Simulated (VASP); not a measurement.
CuF (relaxed from the zinc blende structure, space group F-43m): computed properties

Computed with r2SCAN meta-GGA, VASP's PBE PAW potentials (set 64) (plane waves; VASP).

```json
{
  "space_group": "F-43m (216)",
  "cell": "a = b = c = 4.786 Å, α = β = γ = 90.00°",
  "volume_per_atom": "13.71 Å³/atom",
  "band gap (over mesh and band path)": "none (metal, semimetal or under 0.01 eV)",
  "density": "5.00 g/cm³"
}
```

Space group F-43m (No. 216); a = 4.786 Å, b = 4.786 Å, c = 4.786 Å, α = 90.00°, β = 90.00°, γ = 90.00°

```csv
atom,site,symmetry,x,y,z
Cu,4a,-43m,0.0000,0.0000,0.0000
F,4d,-43m,0.7500,0.7500,0.7500
```
(The calculation used a cell of 2 atoms; values per cell refer to that cell.)

The structure was generated: CuF was put into the zinc blende type (F-43m), which need not be its known phase. It was relaxed first, which changed the volume by +32 %. Symmetry was kept, so distortions that lower it aren't found.
